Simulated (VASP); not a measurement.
Level of theory: PBE GGA with spin-orbit coupling, VASP's PBE PAW potentials (set 64) (plane waves; VASP).

VASP input:

**POSCAR**
```
HoAs
1
    2.0463550000     1.1814640000     3.5023270000
   -2.0463550000     1.1814640000     3.5023270000
    0.0000000000    -2.3629270000     3.5023270000
Ho As
1 1
Direct
  0.7624000000   0.7624000000   0.7624000000
  0.2376000000   0.2376000000   0.2376000000
```

INCAR:
```
SYSTEM = HoAs
PREC = Accurate
ENCUT = 400
EDIFF = 1E-6
NELM = 100
ALGO = Normal
LREAL = .FALSE.
LASPH = .TRUE.
ISMEAR = 0
SIGMA = 0.05
GGA = PE
LMAXMIX = 6
LWAVE = .FALSE.
LCHARG = .FALSE.
ISIF = 2
LSORBIT = .TRUE.
MAGMOM = 0 0 0 0 0 0
GGA_COMPAT = .FALSE.
```

File KPOINTS:
```
Automatic
0
gamma
  6 6 6
0 0 0
```

POTCAR, in this order: Ho_3 As (PBE.64 set). Program: vasp_ncl.

The resulting files:

**OUTCAR**
```
 ion  position               nearest neighbor table
   1  0.762  0.762  0.762-   2 2.79   2 2.79   2 2.79   2 3.10   2 3.10   2 3.10
   2  0.238  0.238  0.238-   1 2.79   1 2.79   1 2.79   1 3.10   1 3.10   1 3.10
  LATTYP: Found a trigonal (rhomboedric) cell.
 ALAT       =     4.2248929435
 COS(alpha) =     0.5307972084
 Subroutine PRICEL returns:
 Original cell was already a primitive cell.
 Subroutine GETGRP returns: Found  6 space group operations
The static configuration has the point symmetry C_3v.
The dynamic configuration has the point symmetry C_3v.
The overall configuration has the point symmetry C_3v.
 Subroutine INISYM returns: Found  6 space group operations
 Subroutine IBZKPT returns following result:
 Found     56 irreducible k-points:

 Following reciprocal coordinates:
            Coordinates               Weight
  0.000000  0.000000  0.000000      1.000000
  0.166667 -0.000000  0.000000      3.000000
 -0.166667  0.000000 -0.000000      3.000000
  0.333333 -0.000000 -0.000000      3.000000
 -0.333333  0.000000  0.000000      3.000000
  0.500000 -0.000000  0.000000      3.000000
  0.166667  0.166667  0.000000      3.000000
 -0.166667 -0.166667 -0.000000      3.000000
  0.333333  0.166667  0.000000      6.000000
 -0.333333 -0.166667 -0.000000      6.000000
  0.500000  0.166667 -0.000000      6.000000
  0.500000 -0.166667 -0.000000      6.000000
 -0.333333  0.166667  0.000000      6.000000
  0.333333 -0.166667 -0.000000      6.000000
 -0.166667  0.166667  0.000000      6.000000
  0.333333  0.333333 -0.000000      3.000000
 -0.333333 -0.333333  0.000000      3.000000
  0.500000  0.333333  0.000000      6.000000
  0.500000 -0.333333 -0.000000      6.000000
 -0.333333  0.333333  0.000000      6.000000
  0.500000  0.500000  0.000000      3.000000
  0.166667  0.166667  0.166667      1.000000
 -0.166667 -0.166667 -0.166667      1.000000
  0.333333  0.166667  0.166667      3.000000
 -0.333333 -0.166667 -0.166667      3.000000
  0.500000  0.166667  0.166667      3.000000
  0.500000 -0.166667 -0.166667      3.000000
 -0.333333  0.166667  0.166667      3.000000
  0.333333 -0.166667 -0.166667      3.000000
 -0.166667  0.166667  0.166667      3.000000
  0.166667 -0.166667 -0.166667      3.000000
  0.333333  0.333333  0.166667      3.000000
 -0.333333 -0.333333 -0.166667      3.000000
  0.500000  0.333333  0.166667      6.000000
  0.500000 -0.333333 -0.166667      6.000000
 -0.333333  0.333333  0.166667      6.000000
  0.333333 -0.333333 -0.166667      6.000000
 -0.166667  0.333333  0.166667      6.000000
  0.166667 -0.333333 -0.166667      6.000000
  0.500000  0.500000  0.166667      3.000000
   k-points           NKPTS =     56   k-points in BZ     NKDIM =     56   number of bands    NBANDS=     22
   number of dos      NEDOS =    301   number of ions     NIONS =      2
   total plane-waves  NPLWV =  21952
   dimension x,y,z NGX =    28 NGY =   28 NGZ =   28
   dimension x,y,z NGXF=    56 NGYF=   56 NGZF=   56
   ions per type =               1   1
   PREC   = accura    normal or accurate (medium, high low for compatibility)
   ISTART =      0    job   : 0-new  1-cont  2-samecut
   ICHARG =      2    charge: 1-file 2-atom 10-const
   ISPIN  =      1    spin polarized calculation?
   LNONCOLLINEAR =      T non collinear calculations
   LSORBIT =      T    spin-orbit coupling
   INIWAV =      1    electr: 0-lowe 1-rand  2-diag
   ENCUT  =  400.0 eV  29.40 Ry    5.42 a.u.   6.89  6.89  6.89*2*pi/ulx,y,z
   NELM   =    100;   NELMIN=  2; NELMDL= -5     # of ELM steps
   EDIFF  = 0.1E-05   stopping-criterion for ELM
   LREAL  =      F    real-space projection
...
```

File OSZICAR:
```
       N       E                     dE             d eps       ncg     rms          rms(c)
DAV:   1     0.775658148211E+02    0.77566E+02   -0.50850E+03  2736   0.957E+02
DAV:   2    -0.506416439629E+01   -0.82630E+02   -0.78872E+02  3760   0.435E+02
DAV:   3    -0.124992900053E+02   -0.74351E+01   -0.71674E+01  4336   0.887E+01
DAV:   4    -0.126871850611E+02   -0.18790E+00   -0.18749E+00  3912   0.130E+01
DAV:   5    -0.126899375857E+02   -0.27525E-02   -0.27481E-02  4212   0.244E+00    0.224E+01
DAV:   6    -0.123497097291E+02    0.34023E+00   -0.94735E-01  4216   0.759E+00    0.140E+01
DAV:   7    -0.123545841179E+02   -0.48744E-02   -0.30072E-01  4352   0.488E+00    0.558E+00
DAV:   8    -0.123548633617E+02   -0.27924E-03   -0.12039E-02  3082   0.936E-01    0.132E+00
DAV:   9    -0.123519555875E+02    0.29078E-02   -0.22706E-02  4200   0.119E+00    0.185E-01
DAV:  10    -0.123519754132E+02   -0.19826E-04   -0.15803E-03  3386   0.325E-01    0.623E-02
DAV:  11    -0.123519770689E+02   -0.16557E-05   -0.12158E-04  4232   0.129E-01    0.299E-02
DAV:  12    -0.123519792737E+02   -0.22048E-05   -0.20818E-05  3620   0.363E-02    0.143E-02
DAV:  13    -0.123519782486E+02    0.10250E-05   -0.10422E-06  2654   0.177E-02    0.109E-02
DAV:  14    -0.123519777943E+02    0.45430E-06   -0.27511E-06  2818   0.156E-02
   1 F= -.12351978E+02 E0= -.12351770E+02  d E =-.415259E-03  mag=    -0.0000     0.0000     0.0000
```

File OUTCAR:
```
------------------------ aborting loop because EDIFF is reached ----------------------------------------
  FORCE on cell =-STRESS in cart. coord.  units (eV):
  Direction    XX          YY          ZZ          XY          YZ          ZX
  --------------------------------------------------------------------------------------
  Total        0.1093996      0.1093997     -1.4939417      0.0000000     -0.0000001      0.0000000
  in kB        3.4499851      3.4499855    -47.1123687      0.0000000     -0.0000045      0.0000000
  external PRESSURE =     -13.4041327 kB  Pullay stress =       0.0000000 kB
  volume of cell :       50.81
      direct lattice vectors                 reciprocal lattice vectors
     2.046355000  1.181464000  3.502327000     0.244336882  0.141067958  0.095174804
    -2.046355000  1.181464000  3.502327000    -0.244336882  0.141067958  0.095174804
     0.000000000 -2.362927000  3.502327000     0.000000000 -0.282135916  0.095174844
 POSITION                                       TOTAL-FORCE (eV/Angst)
 -----------------------------------------------------------------------------------
      0.00000      0.00000      8.01052         0.000000     -0.000000     -0.994994
      0.00000      0.00000      2.49646         0.000000      0.000000      0.994994
 -----------------------------------------------------------------------------------
    total drift:                                0.000000      0.000000      0.000331
  FREE ENERGIE OF THE ION-ELECTRON SYSTEM (eV)
  ---------------------------------------------------
  free  energy   TOTEN  =       -12.3519777943 eV

  energy  without entropy=      -12.3515625349  energy(sigma->0) =      -12.35177016

 Ion:    1  E_soc:     -0.5581373

 Ion:    2  E_soc:     -0.0290289
```
(Selected blocks of OUTCAR.)

OUTCAR:
```
 val. band max:        3.6576734150   @ k =   0.0000   0.0000   0.0000

 cond. band min:       3.7671303297   @ k =   0.5000   0.5000   0.0000


 Fermi energy:         3.7470650230

 k-point     1 :       0.0000    0.0000    0.0000
  band No.  band energies     occupation
      1     -23.5995      1.00000
      2     -23.5995      1.00000
      3     -18.7694      1.00000
      4     -18.7694      1.00000
      5     -18.7588      1.00000
      6     -18.7588      1.00000
      7      -7.3537      1.00000
      8      -7.3537      1.00000
      9       3.2485      1.00000
     10       3.2485      1.00000
     11       3.6577      0.99427
     12       3.6577      0.99427
     13       3.7837      0.15021
     14       3.7837      0.15020
     15       5.2725      0.00000
     16       5.2725      0.00000
     17       5.3090      0.00000
     18       5.3090      0.00000
     19       5.5415      0.00000
     20       5.5415      0.00000
     21       6.2724      0.00000
     22       6.2797      0.00000

 k-point     2 :       0.1667   -0.0000    0.0000
  band No.  band energies     occupation
      1     -23.6113      1.00000
      2     -23.6076      1.00000
      3     -18.8080      1.00000
      4     -18.7964      1.00000
      5     -18.7704      1.00000
      6     -18.7689      1.00000
      7      -7.0633      1.00000
      8      -7.0451      1.00000
      9       1.8694      1.00000
     10       1.9638      1.00000
     11       2.8326      1.00000
     12       2.9434      1.00000
     13       3.0308      1.00000
     14       3.0502      1.00000
     15       5.0225      0.00000
     16       5.1006      0.00000
     17       5.4756      0.00000
     18       5.5659      0.00000
     19       5.6014      0.00000
     20       5.6434      0.00000
     21       7.4938      0.00000
     22       7.6326      0.00000

 k-point     3 :      -0.1667    0.0000   -0.0000
  band No.  band energies     occupation
      1     -23.6113      1.00000
...
```

The 4f electrons are frozen in the core of the lanthanide potential, so 4f levels, which can set the real gap, and their magnetism are missing.

The structure was generated: HoAs was put into the alpha-GeTe type (R3m), which need not be its known phase. The cell was not relaxed at this level. The k-mesh is coarse (spacing up to 0.31 per Å, 2π included), so the numbers may not be converged in it.
